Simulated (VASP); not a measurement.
VASP runs on Al₂CaGe₂ (space group P-3m1) share one base input (PBEsol GGA, plane waves, VASP's PBE PAW potentials (set 64)) and change the settings named in each case.

File KPOINTS:
```
Automatic mesh
0
Gamma
9 9 5
0 0 0
```

**POSCAR**
```
Ca(AlGe)2
1
    4.1696700000     0.0000000000     0.0000000000
   -2.0848350000     3.6110400000     0.0000000000
    0.0000000000     0.0000000000     7.1537100000
Ca Al Ge
1 2 2
Direct
  0.0000000000   0.0000000000   0.0000000000
  0.6666670000   0.3333330000   0.3722100000
  0.3333330000   0.6666670000   0.6277900000
  0.3333330000   0.6666670000   0.2620400000
  0.6666670000   0.3333330000   0.7379600000
```

INCAR:
```
! general
SYSTEM   =  Ca(AlGe)2
PREC     =  Accurate
ENCUT    =  300
LREAL    =  .FALSE.
LASPH    =  .TRUE.   ! aspherical one-centre terms

! electronic loop
EDIFF    =  1E-6
NELM     =  100
ALGO     =  Normal
LMAXMIX  =  4

! smearing
ISMEAR   =  0
SIGMA    =  0.1

! functional
GGA      =  PS

! ions
ISIF     =  2   ! forces and stress, cell fixed

! output
LWAVE    =  .FALSE.
LCHARG   =  .FALSE.
```

POTCAR, in this order: Ca_sv Al Ge_d (PBE.64 set). Program: vasp_std.

| change | E (eV/atom) | P (GPa) | largest force (eV/Å) | −TS (eV) |
|---|---|---|---|---|
| base run | -4.4448 | -1.36 | 0.164 | -0.0047 |
| GGA removed, POTCAR Ca_sv Al Ge_d (LDA.64 set) | ? | ? | ? | ? |
| GGA_COMPAT = .FALSE., LNONCOLLINEAR = .TRUE., LSORBIT = .TRUE., MAGMOM = 0.0 0.0 0.0 0.0 0.0 0.0 0.0 0.0 0.0 0.0 0.0 0.0 0.0 0.0 0.0, program vasp_ncl | ? | ? | ? | ? |
| KPOINTS 1×1×1 Γ-centred mesh | -0.8152 | 20.20 | 2.578 | -0.1246 |

Question: Some entries are withheld; supply them.

Answer: 
- GGA removed, POTCAR Ca_sv Al Ge_d (LDA.64 set), E (eV/atom): -4.6372
- GGA removed, POTCAR Ca_sv Al Ge_d (LDA.64 set), P (GPa): -3.41
- GGA removed, POTCAR Ca_sv Al Ge_d (LDA.64 set), largest force (eV/Å): 0.112
- GGA removed, POTCAR Ca_sv Al Ge_d (LDA.64 set), −TS (eV): -0.0047
- GGA_COMPAT = .FALSE., LNONCOLLINEAR = .TRUE., LSORBIT = .TRUE., MAGMOM = 0.0 0.0 0.0 0.0 0.0 0.0 0.0 0.0 0.0 0.0 0.0 0.0 0.0 0.0 0.0, program vasp_ncl, E (eV/atom): -4.4493
- GGA_COMPAT = .FALSE., LNONCOLLINEAR = .TRUE., LSORBIT = .TRUE., MAGMOM = 0.0 0.0 0.0 0.0 0.0 0.0 0.0 0.0 0.0 0.0 0.0 0.0 0.0 0.0 0.0, program vasp_ncl, P (GPa): -1.41
- GGA_COMPAT = .FALSE., LNONCOLLINEAR = .TRUE., LSORBIT = .TRUE., MAGMOM = 0.0 0.0 0.0 0.0 0.0 0.0 0.0 0.0 0.0 0.0 0.0 0.0 0.0 0.0 0.0, program vasp_ncl, largest force (eV/Å): 0.165
- GGA_COMPAT = .FALSE., LNONCOLLINEAR = .TRUE., LSORBIT = .TRUE., MAGMOM = 0.0 0.0 0.0 0.0 0.0 0.0 0.0 0.0 0.0 0.0 0.0 0.0 0.0 0.0 0.0, program vasp_ncl, −TS (eV): -0.0041

Energies of different potentials or functionals have different zeros. At this cut-off the stress carries a Pulay error, which pulls relaxed volumes low.

The structure comes from a computed database's Al2CaGe2 entry (P-3m1); how it stands against other phases isn't given here. The cell was not relaxed at this level.
